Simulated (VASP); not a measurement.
# How smearing and precision settings change a VASP run on LiC6, part 3 of 4

Aim: find what the smearing and precision settings change for LiC6, and what they cost. The series runs use LDA. The start is a computed cell from the Materials Project.

VASP 6.6.1; LDA; plane waves and PAW (Li_sv, C).

Still holding for the runs below: This run has no spin polarisation. Its electron count is odd, so without a moment it is a metal by construction.

So far. Step 11 (Smearing: ISMEAR = 2, SIGMA = 0.5): Against the run before the energy at zero width moves by -0.65 meV an atom and the pressure by -0.06 GPa, after 12 cycles in 8.8 s. The entropy term T·S comes to 1.02 meV an atom in size.

**12. Smearing: ISMEAR = -5**

Input file INCAR:

```
SYSTEM = LiC6
PREC = Accurate
ENCUT = 650
EDIFF = 1E-06
NELM = 100
ISMEAR = -5
SIGMA = 0.05
LREAL = .FALSE.
ALGO = Normal
GGA = CA
NBANDS = 20
LORBIT = 11
LWAVE = .FALSE.
LCHARG = .FALSE.
KPAR = 8
ISIF = 2
```

Input file POSCAR:

```
LiC6
1.0
    4.3069321529      0.0000000000      0.0000000000
   -2.1534660765      3.7299126568      0.0000000000
    0.0000000000      0.0000000000      3.6495039000
Li C
1 6
Direct
    0.0000000000      0.0000000000      0.0000000000
    0.0000000000      0.3336124000      0.5000000000
    0.6663876000      0.6663876000      0.5000000000
    0.3336124000      0.0000000000      0.5000000000
    0.0000000000      0.6663876000      0.5000000000
    0.3336124000      0.3336124000      0.5000000000
    0.6663876000      0.0000000000      0.5000000000
```

Input file KPOINTS:

```
Automatic mesh
0
Gamma
7 7 7
0 0 0
```

Potentials, in the order of the species: Li_sv and C (PBE family, release 64).

Command:

```bash
$ mpirun -np 8 vasp_std
```

Log:

```text
[... set-up lines as in an earlier step ...]
 entering main loop
       N       E                     dE             d eps       ncg     rms          rms(c)
DAV:   1     0.109964406351E+03    0.10996E+03   -0.14883E+04  1280   0.149E+03
DAV:   2    -0.586416813664E+02   -0.16861E+03   -0.16370E+03  1732   0.277E+02
DAV:   3    -0.667792329380E+02   -0.81376E+01   -0.80678E+01  1764   0.601E+01
DAV:   4    -0.671441120104E+02   -0.36488E+00   -0.36492E+00  2336   0.107E+01
[...]
DAV:  10    -0.632415893776E+02   -0.61134E-04   -0.96532E-04  1824   0.194E-01    0.729E-02
DAV:  11    -0.632415761548E+02    0.13223E-04   -0.80195E-05  1740   0.605E-02    0.118E-02
DAV:  12    -0.632415765592E+02   -0.40436E-06   -0.65533E-06  2264   0.123E-02
   1 F= -.63241577E+02 E0= -.63241577E+02  d E =0.000000E+00
 -----------------------------------------------------------------------------
|                                                                             |
|           W    W    AA    RRRRR   N    N  II  N    N   GGGG   !!!           |
|           W    W   A  A   R    R  NN   N  II  NN   N  G    G  !!!           |
|           W    W  A    A  R    R  N N  N  II  N N  N  G       !!!           |
|           W WW W  AAAAAA  RRRRR   N  N N  II  N  N N  G  GGG   !            |
|           WW  WW  A    A  R   R   N   NN  II  N   NN  G    G                |
|           W    W  A    A  R    R  N    N  II  N    N   GGGG   !!!           |
|                                                                             |
|     Tetrahedron method does not include variations of the Fermi             |
|     occupations, so forces and stress will be inaccurate. We suggest        |
|     using a different smearing scheme ISMEAR = 1 or 2 for metals in         |
|     relaxations.                                                            |
|                                                                             |
 -----------------------------------------------------------------------------
```

It took 13 s on 8 MPI ranks of AMD EPYC 7R43, shared host; peak memory 1.2 GiB.

From OUTCAR (step 12):

```text
  Total       -1.6557953     -1.6557953     -0.8584375      0.0000000      0.0000000      0.0000000
  in kB      -45.2498033    -45.2498033    -23.4594982      0.0000000      0.0000000      0.0000000
  external PRESSURE =     -37.9863683 kB  Pullay stress =       0.0000000 kB

 POSITION                                       TOTAL-FORCE (eV/Angst)
 -----------------------------------------------------------------------------------
      0.00000      0.00000      0.00000         0.000000     -0.000000      0.000000
     -0.71842      1.24435      1.82475         0.019406     -0.033613      0.000000
      1.43504      2.48557      1.82475         0.019406      0.033613     -0.000000
      1.43685      0.00000      1.82475        -0.038813     -0.000000     -0.000000
     -1.43504      2.48557      1.82475        -0.019406      0.033613     -0.000000
      0.71842      1.24435      1.82475        -0.019406     -0.033613      0.000000
      2.87009      0.00000      1.82475         0.038813     -0.000000     -0.000000
 -----------------------------------------------------------------------------------
    total drift:                               -0.000000     -0.000000     -0.000000

  FREE ENERGIE OF THE ION-ELECTRON SYSTEM (eV)
  ---------------------------------------------------
  free  energy   TOTEN  =       -63.2415765592 eV

  energy  without entropy=      -63.2415765592  energy(sigma->0) =      -63.24157656

[... 2 parts as in an earlier step ...]

[... 1 further part left out ...]
[key lines of the parts left out:]
E-fermi :   6.2771
```

With tetrahedra the forces and stress of a metal are not exact derivatives of the energy.

Against the first of the series the energy at zero width moves by -1.91 meV an atom and the pressure by -0.20 GPa, after 12 cycles in 13 s.

**13. The smearing series as a table**

This step: convergence of LDA results with the smearing; plane waves and PAW (VASP 6.6.1).

No new run; the numbers come from the runs before.

One cell and one 7×7×7 mesh. Free energy against width, by row:

```csv
Gaussian width σ (eV),free energy less that at the narrowest width (meV/atom)
0.01,0
0.05,-0.18
0.1,-0.73
0.2,-2.5
0.5,-11.66
```

Differences are taken from the run with ISMEAR = 0, SIGMA = 0.01. Results of the series, by row:

```csv
setting,status,energy less the reference (meV/atom),pressure (GPa),largest force difference (meV/Å),SCF cycles,wall time (s)
"ISMEAR = 0, SIGMA = 0.01",converged,0,-3.603,0,12,8.6
"ISMEAR = 0, SIGMA = 0.05",converged,-0.03042,-3.613,6.81,12,9.6
"ISMEAR = 0, SIGMA = 0.1",converged,-0.03691,-3.646,26.24,12,8.6
"ISMEAR = 0, SIGMA = 0.2",converged,-0.4503,-3.676,41.97,12,10.6
"ISMEAR = 0, SIGMA = 0.5",converged,-1.541,-3.583,47.58,12,10.6
"ISMEAR = 2, SIGMA = 0.01",converged,0.009119,-3.595,0.456,12,8.4
"ISMEAR = 2, SIGMA = 0.05",converged,-0.02185,-3.608,1.63,12,12.4
"ISMEAR = 2, SIGMA = 0.1",converged,0.01306,-3.601,2.916,12,13.6
"ISMEAR = 2, SIGMA = 0.2",converged,-0.003221,-3.65,28.3,12,13.4
"ISMEAR = 2, SIGMA = 0.5",converged,-0.6578,-3.712,43.59,12,8.8
ISMEAR = -5,converged,-1.91,-3.799,68.07,12,12.8
```

**14. Precision settings: PREC = Low**

This step: LDA; plane waves and PAW (Li_sv, C) (VASP 6.6.1).

PREC sets the FFT grids, and LREAL, ADDGRID and LASPH trade speed for accuracy.

Edit INCAR of step 12 so:

```diff
@@ -1,3 +1,3 @@
 SYSTEM = LiC6
-PREC = Accurate
+PREC = Low
 ENCUT = 650
@@ -5,3 +5,3 @@
 NELM = 100
-ISMEAR = -5
+ISMEAR = -1
 SIGMA = 0.05
```

POSCAR is that of step 12.

KPOINTS is that of step 12.

Command:

```bash
$ mpirun -np 8 vasp_std
```

Log:

```text
[... set-up lines as in an earlier step ...]
 entering main loop
       N       E                     dE             d eps       ncg     rms          rms(c)
DAV:   1     0.109945382919E+03    0.10995E+03   -0.14882E+04  1280   0.149E+03
DAV:   2    -0.586234835189E+02   -0.16857E+03   -0.16294E+03  1732   0.277E+02
DAV:   3    -0.667836786832E+02   -0.81602E+01   -0.80813E+01  1764   0.601E+01
DAV:   4    -0.671486099958E+02   -0.36493E+00   -0.36456E+00  2336   0.107E+01
DAV:   5    -0.671518771492E+02   -0.32672E-02   -0.32669E-02  1784   0.983E-01    0.105E+01
DAV:   6    -0.640406562736E+02    0.31112E+01   -0.35793E+00  1476   0.982E+00    0.586E+00
DAV:   7    -0.632265043690E+02    0.81415E+00   -0.31272E+00  1600   0.912E+00    0.179E+00
DAV:   8    -0.632398635738E+02   -0.13359E-01   -0.23214E-01  1692   0.268E+00    0.283E-01
DAV:   9    -0.632370375217E+02    0.28261E-02   -0.14383E-02  1744   0.653E-01    0.135E-01
DAV:  10    -0.632371029546E+02   -0.65433E-04   -0.99608E-04  1848   0.195E-01    0.700E-02
DAV:  11    -0.632370837811E+02    0.19174E-04   -0.80089E-05  1692   0.601E-02    0.111E-02
DAV:  12    -0.632370838467E+02   -0.65642E-07   -0.59622E-06  2272   0.120E-02
   1 F= -.63237084E+02 E0= -.63229928E+02  d E =-.143118E-01
```

Elapsed: 7.4 s, on 8 MPI ranks; peak memory 0.88 GiB; 51 s of CPU time.

From OUTCAR (step 14):

```text
   NELECT =      27.0000    total number of electrons

 E-fermi :   6.2795

 k-point     1 :       0.0000    0.0000    0.0000
  band No.  band energies     occupation
    ...
     11       1.8913      2.00000
     12       4.8668      2.00000
     13       4.8668      2.00000
     14       5.2132      2.00000
     15       5.2132      2.00000
     16       7.5531      0.00000
     17      12.5232      0.00000
     18      12.5232      0.00000
     19      13.3592      0.00000
     20      13.3592      0.00000

  Total       -1.6653507     -1.6653507     -0.6602877      0.0000000     -0.0000000      0.0000000
  in kB      -45.5109351    -45.5109351    -18.0444352      0.0000000     -0.0000000      0.0000000
  external PRESSURE =     -36.3554351 kB  Pullay stress =       0.0000000 kB

 POSITION                                       TOTAL-FORCE (eV/Angst)
 -----------------------------------------------------------------------------------
      0.00000      0.00000      0.00000         0.000000     -0.000000      0.000000
     -0.71842      1.24435      1.82475         0.001875     -0.003248      0.000000
      1.43504      2.48557      1.82475         0.001875      0.003248     -0.000000
      1.43685      0.00000      1.82475        -0.003751     -0.000000      0.000000
     -1.43504      2.48557      1.82475        -0.001875      0.003248     -0.000000
      0.71842      1.24435      1.82475        -0.001875     -0.003248     -0.000000
      2.87009      0.00000      1.82475         0.003751      0.000000     -0.000000
 -----------------------------------------------------------------------------------
    total drift:                               -0.000000     -0.000000     -0.000000

  FREE ENERGIE OF THE ION-ELECTRON SYSTEM (eV)
  ---------------------------------------------------
  free  energy   TOTEN  =       -63.2370838467 eV

  energy  without entropy=      -63.2227720673  energy(sigma->0) =      -63.22992796

[... 7 parts as in an earlier step ...]

[... 10 further parts left out ...]
```

This step gave:

| Quantity | Value |
| --- | --- |
| free energy (TOTEN) | -63.2371 eV |
| energy at zero smearing | -63.2299 eV |
| Fermi energy | 6.279 eV |
| pressure | -3.636 GPa |

The series starts at -9.0328 eV an atom and -3.64 GPa, after 12 cycles in 7.4 s.

**15. Precision settings: PREC = Medium**

Edit INCAR of step 14 so:

```diff
@@ -1,3 +1,3 @@
 SYSTEM = LiC6
-PREC = Low
+PREC = Medium
 ENCUT = 650
```

POSCAR is that of step 14.

KPOINTS is that of step 14.

Command:

```bash
$ mpirun -np 8 vasp_std
```

Log:

```text
[... set-up lines as in an earlier step ...]
 entering main loop
       N       E                     dE             d eps       ncg     rms          rms(c)
DAV:   1     0.109946498662E+03    0.10995E+03   -0.14882E+04  1280   0.149E+03
DAV:   2    -0.586220090314E+02   -0.16857E+03   -0.16294E+03  1732   0.277E+02
DAV:   3    -0.667821506117E+02   -0.81601E+01   -0.80812E+01  1764   0.601E+01
DAV:   4    -0.671470855611E+02   -0.36493E+00   -0.36456E+00  2336   0.107E+01
[...]
DAV:  10    -0.632356683399E+02   -0.65444E-04   -0.99559E-04  1848   0.195E-01    0.700E-02
DAV:  11    -0.632356491869E+02    0.19153E-04   -0.80067E-05  1692   0.601E-02    0.111E-02
DAV:  12    -0.632356492539E+02   -0.67027E-07   -0.59523E-06  2272   0.120E-02
   1 F= -.63235649E+02 E0= -.63228493E+02  d E =-.143128E-01
```

The job ended after 5.2 s (8 MPI ranks; peak memory 0.85 GiB).

Parts of OUTCAR (step 15):

```text
  Total       -1.6751340     -1.6751340     -0.6734724      0.0000000     -0.0000000      0.0000000
  in kB      -45.7782941    -45.7782941    -18.4047462      0.0000000     -0.0000000      0.0000000
  external PRESSURE =     -36.6537782 kB  Pullay stress =       0.0000000 kB

 POSITION                                       TOTAL-FORCE (eV/Angst)
 -----------------------------------------------------------------------------------
      0.00000      0.00000      0.00000         0.000000     -0.000000      0.000000
     -0.71842      1.24435      1.82475         0.000455     -0.000789     -0.000000
      1.43504      2.48557      1.82475         0.000455      0.000789      0.000000
      1.43685      0.00000      1.82475        -0.000911     -0.000000     -0.000000
     -1.43504      2.48557      1.82475        -0.000455      0.000789     -0.000000
      0.71842      1.24435      1.82475        -0.000455     -0.000789      0.000000
      2.87009      0.00000      1.82475         0.000911     -0.000000     -0.000000
 -----------------------------------------------------------------------------------
    total drift:                               -0.000000      0.000000     -0.000000

  FREE ENERGIE OF THE ION-ELECTRON SYSTEM (eV)
  ---------------------------------------------------
  free  energy   TOTEN  =       -63.2356492539 eV

  energy  without entropy=      -63.2213364956  energy(sigma->0) =      -63.22849287

[... 2 parts as in an earlier step ...]

[... 1 further part left out ...]
[key lines of the parts left out:]
E-fermi :   6.2797
```

Against the first of the series the energy moves by +0.21 meV an atom and the pressure by -0.03 GPa, after 12 cycles in 5.2 s.

**16. Precision settings: PREC = Normal**

Edit INCAR of step 15 so:

```diff
@@ -1,3 +1,3 @@
 SYSTEM = LiC6
-PREC = Medium
+PREC = Normal
 ENCUT = 650
```

POSCAR is that of step 15.

KPOINTS is that of step 15.

Command:

```bash
$ mpirun -np 8 vasp_std
```

Log:

```text
[... set-up lines as in an earlier step ...]
 entering main loop
       N       E                     dE             d eps       ncg     rms          rms(c)
DAV:   1     0.109945874954E+03    0.10995E+03   -0.14882E+04  1280   0.149E+03
DAV:   2    -0.586227045331E+02   -0.16857E+03   -0.16294E+03  1732   0.277E+02
DAV:   3    -0.667828448143E+02   -0.81601E+01   -0.80812E+01  1764   0.601E+01
DAV:   4    -0.671477745884E+02   -0.36493E+00   -0.36456E+00  2336   0.107E+01
[...]
DAV:  10    -0.632362751941E+02   -0.65526E-04   -0.99629E-04  1848   0.195E-01    0.700E-02
DAV:  11    -0.632362559939E+02    0.19200E-04   -0.80194E-05  1692   0.601E-02    0.111E-02
DAV:  12    -0.632362560608E+02   -0.66924E-07   -0.59723E-06  2272   0.120E-02
   1 F= -.63236256E+02 E0= -.63229100E+02  d E =-.143125E-01
```

Run time: 7.4 s. Hardware: 8 MPI ranks; peak memory 1.1 GiB.

Parts of OUTCAR (step 16):

```text
  Total       -1.6712435     -1.6712435     -0.6697166      0.0000000     -0.0000000      0.0000000
  in kB      -45.6719734    -45.6719734    -18.3021092      0.0000000     -0.0000000      0.0000000
  external PRESSURE =     -36.5486853 kB  Pullay stress =       0.0000000 kB

 POSITION                                       TOTAL-FORCE (eV/Angst)
 -----------------------------------------------------------------------------------
      0.00000      0.00000      0.00000         0.000000     -0.000000      0.000000
     -0.71842      1.24435      1.82475         0.000525     -0.000909     -0.000000
      1.43504      2.48557      1.82475         0.000525      0.000909     -0.000000
      1.43685      0.00000      1.82475        -0.001049     -0.000000      0.000000
     -1.43504      2.48557      1.82475        -0.000525      0.000909     -0.000000
      0.71842      1.24435      1.82475        -0.000525     -0.000909      0.000000
      2.87009      0.00000      1.82475         0.001049      0.000000     -0.000000
 -----------------------------------------------------------------------------------
    total drift:                               -0.000000      0.000000     -0.000000

  FREE ENERGIE OF THE ION-ELECTRON SYSTEM (eV)
  ---------------------------------------------------
  free  energy   TOTEN  =       -63.2362560608 eV

  energy  without entropy=      -63.2219435145  energy(sigma->0) =      -63.22909979

[... 2 parts as in an earlier step ...]

[... 1 further part left out ...]
[key lines of the parts left out:]
E-fermi :   6.2796
```

Against the first of the series the energy moves by +0.12 meV an atom and the pressure by -0.02 GPa, after 12 cycles in 7.4 s.

**17. Precision settings: PREC = Single**

Edit INCAR of step 16 so:

```diff
@@ -1,3 +1,3 @@
 SYSTEM = LiC6
-PREC = Normal
+PREC = Single
 ENCUT = 650
```

POSCAR is that of step 16.

KPOINTS is that of step 16.

Command:

```bash
$ mpirun -np 8 vasp_std
```

Log:

```text
[... set-up lines as in an earlier step ...]
 entering main loop
       N       E                     dE             d eps       ncg     rms          rms(c)
DAV:   1     0.109946356273E+03    0.10995E+03   -0.14883E+04  1280   0.149E+03
DAV:   2    -0.586222758541E+02   -0.16857E+03   -0.16294E+03  1732   0.277E+02
DAV:   3    -0.667822456966E+02   -0.81600E+01   -0.80810E+01  1764   0.601E+01
DAV:   4    -0.671470953021E+02   -0.36485E+00   -0.36448E+00  2336   0.107E+01
[...]
DAV:  10    -0.632356717615E+02   -0.65565E-04   -0.99651E-04  1848   0.195E-01    0.700E-02
DAV:  11    -0.632356525568E+02    0.19205E-04   -0.80197E-05  1692   0.601E-02    0.111E-02
DAV:  12    -0.632356526241E+02   -0.67375E-07   -0.59711E-06  2272   0.120E-02
   1 F= -.63235653E+02 E0= -.63228496E+02  d E =-.143128E-01
```

Run time: 9.8 s. Hardware: 8 MPI ranks; peak memory 0.9 GiB.

Parts of OUTCAR (step 17):

```text
  Total       -1.6751293     -1.6751293     -0.6734207      0.0000000      0.0000000     -0.0000000
  in kB      -45.7781659    -45.7781659    -18.4033351      0.0000000      0.0000000     -0.0000000
  external PRESSURE =     -36.6532223 kB  Pullay stress =       0.0000000 kB

 POSITION                                       TOTAL-FORCE (eV/Angst)
 -----------------------------------------------------------------------------------
      0.00000      0.00000      0.00000        -0.000000     -0.000000      0.000000
     -0.71842      1.24435      1.82475         0.000456     -0.000790      0.000000
      1.43504      2.48557      1.82475         0.000456      0.000790      0.000000
      1.43685      0.00000      1.82475        -0.000913     -0.000000     -0.000000
     -1.43504      2.48557      1.82475        -0.000456      0.000790      0.000000
      0.71842      1.24435      1.82475        -0.000456     -0.000790     -0.000000
      2.87009      0.00000      1.82475         0.000913     -0.000000     -0.000000
 -----------------------------------------------------------------------------------
    total drift:                               -0.000000      0.000000     -0.000000

  FREE ENERGIE OF THE ION-ELECTRON SYSTEM (eV)
  ---------------------------------------------------
  free  energy   TOTEN  =       -63.2356526241 eV

  energy  without entropy=      -63.2213398634  energy(sigma->0) =      -63.22849624

[... 2 parts as in an earlier step ...]

[... 1 further part left out ...]
[key lines of the parts left out:]
E-fermi :   6.2797
```

Against the first of the series the energy moves by +0.20 meV an atom and the pressure by -0.03 GPa, after 12 cycles in 9.8 s.

**18. Precision settings: PREC = Accurate**

Edit INCAR of step 17 so:

```diff
@@ -1,3 +1,3 @@
 SYSTEM = LiC6
-PREC = Single
+PREC = Accurate
 ENCUT = 650
```

POSCAR is that of step 17.

KPOINTS is that of step 17.

Command:

```bash
$ mpirun -np 8 vasp_std
```

Log:

```text
[... set-up lines as in an earlier step ...]
 entering main loop
       N       E                     dE             d eps       ncg     rms          rms(c)
DAV:   1     0.109945734827E+03    0.10995E+03   -0.14883E+04  1280   0.149E+03
DAV:   2    -0.586229677232E+02   -0.16857E+03   -0.16294E+03  1732   0.277E+02
DAV:   3    -0.667829367445E+02   -0.81600E+01   -0.80810E+01  1764   0.601E+01
DAV:   4    -0.671477816566E+02   -0.36484E+00   -0.36447E+00  2336   0.107E+01
[...]
DAV:  10    -0.632362773236E+02   -0.65534E-04   -0.99627E-04  1848   0.195E-01    0.700E-02
DAV:  11    -0.632362581217E+02    0.19202E-04   -0.80187E-05  1692   0.601E-02    0.111E-02
DAV:  12    -0.632362581887E+02   -0.66962E-07   -0.59721E-06  2272   0.120E-02
   1 F= -.63236258E+02 E0= -.63229102E+02  d E =-.143126E-01
```

Wall time 7.6 s (8 MPI ranks); peak memory 1.3 GiB; 56 s of CPU time.

Parts of OUTCAR (step 18):

```text
  Total       -1.6711335     -1.6711335     -0.6695494      0.0000000      0.0000000      0.0000000
  in kB      -45.6689684    -45.6689684    -18.2975395      0.0000000      0.0000000      0.0000000
  external PRESSURE =     -36.5451588 kB  Pullay stress =       0.0000000 kB

 POSITION                                       TOTAL-FORCE (eV/Angst)
 -----------------------------------------------------------------------------------
      0.00000      0.00000      0.00000         0.000000     -0.000000      0.000000
     -0.71842      1.24435      1.82475         0.000541     -0.000937      0.000000
      1.43504      2.48557      1.82475         0.000541      0.000937      0.000000
      1.43685      0.00000      1.82475        -0.001082     -0.000000      0.000000
     -1.43504      2.48557      1.82475        -0.000541      0.000937     -0.000000
      0.71842      1.24435      1.82475        -0.000541     -0.000937      0.000000
      2.87009      0.00000      1.82475         0.001082      0.000000     -0.000000
 -----------------------------------------------------------------------------------
    total drift:                               -0.000000     -0.000000     -0.000000

  FREE ENERGIE OF THE ION-ELECTRON SYSTEM (eV)
  ---------------------------------------------------
  free  energy   TOTEN  =       -63.2362581887 eV

  energy  without entropy=      -63.2219456087  energy(sigma->0) =      -63.22910190

[... 2 parts as in an earlier step ...]

[... 1 further part left out ...]
[key lines of the parts left out:]
E-fermi :   6.2796
```

Against the first of the series the energy moves by +0.12 meV an atom and the pressure by -0.02 GPa, after 12 cycles in 7.6 s.

[end of part 3 of 4]

[Lines on the potential files, build, host, timing and source positions are cut from VASP's logs without a mark.]

[Logs are printed without paths, hosts, clocks, repeated set-up lines and the standing remarks that a program may print on its own settings, such as how far it seeks lower states.]

[Hosts, paths, dates, database ids (printed as entryN), source tags and the programs' standing remarks are cut or masked in the printed files.]

[A measured line is paired with the nearest computed mode of its activity, which favours agreement.]

[In band tables of VASP the shares of atoms and orbitals are scaled to a sum of 1 inside the atoms' spheres.]
